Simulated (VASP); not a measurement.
# HgTe (Pm-3m) in VASP: further runs

The runs below take HgTe through single point, relaxation of cell and atoms, with PBE.

Program: VASP 6.6.1. These are calculated values, not measurements. Logs are shortened: lines on timing, memory, paths and dates and some standing lists are left out, and cuts for length are marked.

### 1 Starting point

Symmetry: Pm-3m, No. 221, cubic system. The conventional cell has a = 3.808 Å, b = 3.808 Å, c = 3.808 Å, α = 90.00°, β = 90.00°, γ = 90.00°. Hg (site symmetry m-3m) is surrounded by 8 Te at 3.30 Å. Around Te (site symmetry m-3m) lie 8 Hg at 3.30 Å.

The cell was built by a generator and needn't be a form met in nature.

### 2 Single point, PBE

Input file INCAR:

```
SYSTEM = HgTe
PREC     = Accurate       ! precision mode
ENCUT    = 520            ! plane-wave cutoff, eV
EDIFF    = 1E-6           ! SCF threshold, eV
ISMEAR   = 0              ! smearing method
SIGMA    = 0.1            ! smearing width, eV
LREAL    = .False.        ! projectors in reciprocal space
LASPH    = .True.         ! aspherical terms in the spheres
NELM     = 80             ! most SCF steps
ALGO     = Normal         ! electronic algorithm
ISIF     = 2              ! what is computed and relaxed
LWAVE    = .False.        ! write WAVECAR
LCHARG   = .False.        ! write CHGCAR
GGA      = PE             ! functional
NBANDS   = 16             ! bands
```

Input file KPOINTS:

```
regular mesh
0
Gamma
  12 12 12
  0 0 0
```

Input file POSCAR:

```
HgTe
1.0
    3.8076205727      0.0000000000      0.0000000000
    0.0000000000      3.8076205727      0.0000000000
    0.0000000000      0.0000000000      3.8076205727
Hg Te
1 1
Direct
    0.0000000000      0.0000000000      0.0000000000
    0.5000000000      0.5000000000      0.5000000000
```

Potentials or basis: VASP PAW PBE potentials, release 64 (Hg, Te).

On the command line:

```console
$ cat potpaw_PBE.64/Hg/POTCAR potpaw_PBE.64/Te/POTCAR > POTCAR
$ mpirun -np 1 vasp_std > vasp.out
```

OUTCAR:

```text
SYSTEM = HgTe
   PREC = Accurate
   ENCUT = 520
   EDIFF = 1E-6
   ISMEAR = 0
   LREAL = .False.
   LASPH = .True.
   NELM = 80
   ISIF = 2
   GGA = PE

 ion  position               nearest neighbor table
   1  0.000  0.000  0.000-   2 3.30   2 3.30   2 3.30   2 3.30   2 3.30   2 3.30   2 3.30   2 3.30

   2  0.500  0.500  0.500-   1 3.30   1 3.30   1 3.30   1 3.30   1 3.30   1 3.30   1 3.30   1 3.30

  LATTYP: Found a simple cubic cell.
 ALAT       =     3.8076205727

  Lattice vectors:

 A1 = (   3.8076205727,   0.0000000000,   0.0000000000)
 A2 = (   0.0000000000,   3.8076205727,   0.0000000000)
 A3 = (   0.0000000000,   0.0000000000,   3.8076205727)

Analysis of symmetry for initial positions (statically):
=====================================================================
 Subroutine PRICEL returns:
 Original cell was already a primitive cell.

 Routine SETGRP: Setting up the symmetry group for a
 simple cubic supercell.

 Subroutine GETGRP returns: Found 48 space group operations
 (whereof 48 operations were pure point group operations)
 out of a pool of 48 trial point group operations.

The static configuration has the point symmetry O_h .

Analysis of symmetry for dynamics (positions and initial velocities):
=====================================================================
 Subroutine PRICEL returns:
 Original cell was already a primitive cell.

 Routine SETGRP: Setting up the symmetry group for a
 simple cubic supercell.

 Subroutine GETGRP returns: Found 48 space group operations
 (whereof 48 operations were pure point group operations)
 out of a pool of 48 trial point group operations.

The dynamic configuration has the point symmetry O_h .

 Subroutine INISYM returns: Found 48 space group operations
 (whereof 48 operations are pure point group operations),
 and found     1 'primitive' translations

----------------------------------------------------------------------------------------

                                     Primitive cell

  volume of cell :      55.2028

  direct lattice vectors                    reciprocal lattice vectors
     3.807620573  0.000000000  0.000000000     0.262631210  0.000000000  0.000000000
     0.000000000  3.807620573  0.000000000     0.000000000  0.262631210  0.000000000
     0.000000000  0.000000000  3.807620573     0.000000000  0.000000000  0.262631210

  length of vectors
     3.807620573  3.807620573  3.807620573     0.262631210  0.262631210  0.262631210

  position of ions in fractional coordinates (direct lattice)
     0.000000000  0.000000000  0.000000000
     0.500000000  0.500000000  0.500000000

  ion indices of the primitive-cell ions
   primitive index   ion index
                 1           1
                 2           2

----------------------------------------------------------------------------------------

 KPOINTS: regular mesh

Automatic generation of k-mesh.
 Grid dimensions read from file:
 generate k-points for:   12   12   12

 Generating k-lattice:

  Cartesian coordinates                     Fractional coordinates (reciprocal lattice)
     0.021885934  0.000000000  0.000000000     0.083333333  0.000000000  0.000000000
     0.000000000  0.021885934  0.000000000     0.000000000  0.083333333  0.000000000
     0.000000000  0.000000000  0.021885934     0.000000000  0.000000000  0.083333333

  Length of vectors
     0.021885934  0.021885934  0.021885934

  Shift w.r.t. Gamma in fractional coordinates (k-lattice)
     0.000000000  0.000000000  0.000000000

 Subroutine IBZKPT returns following result:
 ===========================================

 Found     84 irreducible k-points:

 Following reciprocal coordinates:
            Coordinates               Weight
  0.000000  0.000000  0.000000      1.000000
  0.083333  0.000000  0.000000      6.000000
  0.166667  0.000000  0.000000      6.000000
  0.250000  0.000000  0.000000      6.000000
  0.333333  0.000000  0.000000      6.000000
  0.416667  0.000000  0.000000      6.000000
[... 16 lines left out ...]
  0.333333  0.333333  0.000000     12.000000
  0.416667  0.333333  0.000000     24.000000
 [... further k-points ...]
   k-points           NKPTS =     84   k-points in BZ     NKDIM =     84   number of bands    NBANDS=     16
   number of dos      NEDOS =    301   number of ions     NIONS =      2
   total plane-waves  NPLWV =  21952
   dimension x,y,z NGX =    28 NGY =   28 NGZ =   28
   dimension x,y,z NGXF=    56 NGYF=   56 NGZF=   56
   ions per type =               1   1
   NGX,Y,Z   is equivalent  to a cutoff of  12.23, 12.23, 12.23 a.u.
   NGXF,Y,Z  is equivalent  to a cutoff of  24.45, 24.45, 24.45 a.u.
 SYSTEM =  HgTe
   PREC   = accura    normal or accurate (medium, high low for compatibility)
   ISTART =      0    job   : 0-new  1-cont  2-samecut
   ICHARG =      2    charge: 1-file 2-atom 10-const
   ISPIN  =      1    spin polarized calculation?
   LNONCOLLINEAR =      F non collinear calculations
   LSORBIT =      F    spin-orbit coupling
   LASPH  =      T    aspherical Exc in radial PAW
   ENCUT  =  520.0 eV  38.22 Ry    6.18 a.u.   7.08  7.08  7.08*2*pi/ulx,y,z
   NELM   =     80;   NELMIN=  2; NELMDL= -5     # of ELM steps
   EDIFF  = 0.1E-05   stopping-criterion for ELM
   LREAL  =      F    real-space projection
   EDIFFG = 0.1E-04   stopping-criterion for IOM
   NSW    =      0    number of steps for IOM
   IBRION =     -1    ionic relax: 0-MD 1-quasi-New 2-CG
   NFREE  =      0    steps in history (QN), initial steepest desc. (CG)
   ISIF   =      2    stress and relaxation
   ISYM   =      2    0-nonsym 1-usesym 2-fastsym
   POTIM  = 0.5000    time-step for ionic-motion
   TEBEG  =    0.0;   TEEND  =   0.0 temperature during run
   PSTRESS=    0.0 pullay stress
   NELECT =      18.0000    total number of electrons
   NUPDOWN=      -1.0000    fix difference up-down
   EMIN   =  10.00;   EMAX   =-10.00  energy-range for DOS
   EFERMI =   0.00;   METHOD = LEGACY
   ISMEAR =     0;   SIGMA  =   0.10  broadening in eV -4-tet -1-fermi 0-gaus
   EFERMI_NEDOS =   21; number of points for ismear=-14 and -15
   IALGO  =     38    algorithm
   IMIX   =      4    mixing-type and parameters
     AMIX     =   0.40;   BMIX     =  1.00
     AMIX_MAG =   1.60;   BMIX_MAG =  1.00
  volume/ion in A,a.u.               =      27.60       186.26
  Fermi-wavevector in a.u.,A,eV,Ry     =   1.126796  2.129336 17.274902  1.269669
  Thomas-Fermi vector in A             =   2.263479
   LORBIT       =      0    0 simple, 1 ext, 2 COOP (PROOUT), +10 PAW based schemes
   GGA     = PE    functional components
   LHFCALC =     F    Hartree Fock is set to
   AEXX    =    0.0000 exact exchange contribution
   IVDW    =     0    specifies the selected vdW correction
   LEPSILON=     F    determine dielectric tensor
   LRPA    =     F    only Hartree local field effects (RPA)
 non-spin polarized calculation
 Gauss-broadening in eV      SIGMA  =   0.10
  energy-cutoff  :      520.00
  volume of cell :       55.20
 maximum number of plane-waves:      1504
   NGX = 15   NGY = 15   NGZ = 15

 number of electron      17.9999998 magnetization

 Free energy of the ion-electron system (eV)
  ---------------------------------------------------
  ext. energy  EPLUGINS =         0.00000000
  ---------------------------------------------------
  free energy    TOTEN  =        -2.82671733 eV

  energy without entropy =       -2.81863350  energy(sigma->0) =       -2.82267542

 E-fermi :   4.6491     XC(G=0): -10.1481

 val. band max:        4.6432501138   @ k =   0.4167   0.2500   0.2500
 cond. band min:       4.6550412006   @ k =   0.3333   0.2500   0.0833
 fundamental gap:      0.0117910867
 Fermi energy:         4.6490707703

 k-point     1 :       0.0000    0.0000    0.0000
  band No.  band energies     occupation
      1      -7.4914      2.00000
      2      -1.8627      2.00000
      3      -1.8627      2.00000
      4      -1.4070      2.00000
      5      -1.4070      2.00000
      6      -1.4070      2.00000
[... 8 lines left out ...]
     15      14.3037      0.00000
     16      17.8158      0.00000

 k-point     2 :       0.0833    0.0000    0.0000
  band No.  band energies     occupation
      1      -7.4399      2.00000
      2      -1.8589      2.00000
      3      -1.8476      2.00000
      4      -1.4286      2.00000
      5      -1.4286      2.00000
      6      -1.4059      2.00000
[... 8 lines left out ...]
     15      13.9373      0.00000
     16      17.4152      0.00000

 k-point     3 :       0.1667    0.0000    0.0000
  band No.  band energies     occupation
      1      -7.2911      2.00000
      2      -1.8483      2.00000
      3      -1.8177      2.00000
      4      -1.4861      2.00000
      5      -1.4861      2.00000
      6      -1.4029      2.00000
[... 8 lines left out ...]
     15      13.0888      0.00000
     16      16.7004      0.00000

 k-point     4 :       0.2500    0.0000    0.0000
  band No.  band energies     occupation
      1      -7.0643      2.00000
      2      -1.8338      2.00000
      3      -1.8254      2.00000
      4      -1.5608      2.00000
      5      -1.5608      2.00000
      6      -1.3987      2.00000
[... 8 lines left out ...]
     15      13.7079      0.00000
     16      15.8724      0.00000
[... 324 lines left out ...]
 k-point    22 :       0.5000    0.2500    0.0000
  band No.  band energies     occupation
      1      -6.2614      2.00000
      2      -1.8993      2.00000
      3      -1.6309      2.00000
      4      -1.5934      2.00000
      5      -1.5515      2.00000
      6      -1.4771      2.00000
[... 8 lines left out ...]
     15      15.5963      0.00000
     16      16.5766      0.00000

 k-point    23 :       0.3333    0.3333    0.0000
  band No.  band energies     occupation
      1      -6.3308      2.00000
      2      -1.8628      2.00000
      3      -1.5725      2.00000
      4      -1.5455      2.00000
      5      -1.5226      2.00000
      6      -1.4481      2.00000
[... 8 lines left out ...]
     15      14.9117      0.00000
     16      15.9952      0.00000

 k-point    24 :       0.4167    0.3333    0.0000
  band No.  band energies     occupation
      1      -6.1958      2.00000
      2      -1.8148      2.00000
      3      -1.5866      2.00000
      4      -1.5235      2.00000
      5      -1.4748      2.00000
      6      -1.3820      2.00000
[... 8 lines left out ...]
     15      14.9149      0.00000
     16      16.5309      0.00000

 [... further k-points ...]
[... 5 lines left out ...]
  --------------------------------------------------------------------------------------
  -------------------------------------------------------------------------------------
  Total        0.0219517      0.0219517      0.0219517     -0.0000000     -0.0000000      0.0000000
  in kB        0.6371142      0.6371142      0.6371142     -0.0000000     -0.0000000      0.0000000
  external PRESSURE =       0.6371142 kB  Pullay stress =       0.0000000 kB

 VOLUME and BASIS-vectors are now :
 -----------------------------------------------------------------------------
  energy-cutoff  :      520.00
  volume of cell :       55.20
      direct lattice vectors                 reciprocal lattice vectors
     3.807620573  0.000000000  0.000000000     0.262631210  0.000000000  0.000000000
     0.000000000  3.807620573  0.000000000     0.000000000  0.262631210  0.000000000
     0.000000000  0.000000000  3.807620573     0.000000000  0.000000000  0.262631210

 POSITION                                       TOTAL-FORCE (eV/Angst)
 -----------------------------------------------------------------------------------
      0.00000      0.00000      0.00000         0.000000      0.000000      0.000000
      1.90381      1.90381      1.90381         0.000000      0.000000      0.000000
 -----------------------------------------------------------------------------------
    total drift:                               -0.000000      0.000000     -0.000000

  FREE ENERGIE OF THE ION-ELECTRON SYSTEM (eV)
  ---------------------------------------------------
  free  energy   TOTEN  =        -2.8267173293 eV

  energy  without entropy=       -2.8186335033  energy(sigma->0) =       -2.82267542
```

Run time: 23 s. Hardware: 1 thread of Intel Xeon Platinum 8559C (Emerald Rapids), shared host; peak memory 0.2 GiB.

What came out:

- Free energy: -2.8267 eV
- Pressure: 0.1 GPa
- Band gap on the k mesh: none (metal or under the smearing width)

Levels at points of the mesh, in eV from the Fermi level:
| k point | band 5 | band 6 | band 7 | band 8 | band 9 | band 10 | band 11 | band 12 | band 13 | band 14 |
| --- | --- | --- | --- | --- | --- | --- | --- | --- | --- | --- |
| (0.00, 0.00, 0.00) | -6.06 | -6.06 | -2.17 | -0.85 | -0.85 | -0.85 | 5.68 | 5.68 | 9.65 | 9.65 |
| (0.50, 0.00, 0.00) | -6.35 | -6.04 | -5.30 | 0.64 | 0.64 | 2.45 | 3.07 | 5.68 | 5.68 | 6.00 |
| (0.50, 0.50, 0.00) | -5.83 | -5.80 | -3.97 | -3.97 | -2.75 | 0.63 | 6.73 | 6.73 | 7.65 | 8.30 |
| (0.50, 0.50, 0.50) | -5.82 | -5.82 | -1.49 | -1.49 | -1.49 | -1.06 | 1.34 | 1.34 | 1.34 | 16.27 |

### 3 Relaxation of cell and atoms, PBE

Input file INCAR:

```
SYSTEM = HgTe
PREC = Accurate ; ENCUT = 600
EDIFF = 1E-7 ; ISMEAR = 0
SIGMA = 0.1 ; LREAL = .FALSE.
LASPH = .TRUE. ; NELM = 60
ALGO = Normal ; ISIF = 3
LWAVE = .FALSE. ; LCHARG = .FALSE.
GGA = PE ; IBRION = 2
NSW = 100 ; EDIFFG = -0.005
```

Input file KPOINTS:

```
regular mesh
0
G
  12 12 12
  0 0 0
```

POSCAR is that of step 2.

Potentials or basis: VASP PAW PBE potentials, release 64 (Hg, Te).

On the command line:

```console
$ cat potpaw_PBE.64/Hg/POTCAR potpaw_PBE.64/Te/POTCAR > POTCAR
$ mpirun -np 1 vasp_std > vasp.out
```

Run time: 40 s. Hardware: 1 thread of Intel Xeon Platinum 8559C (Emerald Rapids), shared host; peak memory 0.22 GiB.

The run converged. Its results:

```
Free energy                            : -2.8267 eV
Relaxed volume                         : 27.67 Å³/atom
Relaxed cell                           : a = 3.811 Å, b = 3.811 Å, c = 3.811 Å, α = 90.00°, β = 90.00°, γ = 90.00°
Space group after relaxing (to 0.05 Å) : Pm-3m (No. 221)
Energy gained by relaxing              : 0.0 meV/atom
Ionic steps                            : 2
Pressure after relaxing                : 0.0 GPa
Band gap on the k mesh                 : none (metal or under the smearing width)
```

Final structure:
```
Hg Te
1.0
     3.81061    0.00000    0.00000
     0.00000    3.81061    0.00000
     0.00000    0.00000    3.81061
Hg Te
1 1
Direct
  0.00000 0.00000 0.00000
  0.50000 0.50000 0.50000
```

Levels at points of the mesh, in eV from the Fermi level:
| k point | band 7 | band 8 | band 9 | band 10 | band 11 | band 12 |
| --- | --- | --- | --- | --- | --- | --- |
| (0.00, 0.00, 0.00) | -2.18 | -0.85 | -0.85 | -0.85 | 5.68 | 5.68 |
| (0.50, 0.00, 0.00) | -5.29 | 0.64 | 0.64 | 2.44 | 3.06 | 5.68 |
| (0.50, 0.50, 0.00) | -3.95 | -3.95 | -2.75 | 0.63 | 6.72 | 6.72 |
| (0.50, 0.50, 0.50) | -1.49 | -1.49 | -1.49 | -1.06 | 1.35 | 1.35 |

The run has no spin-orbit coupling, so splittings on Hg, Te are missing.
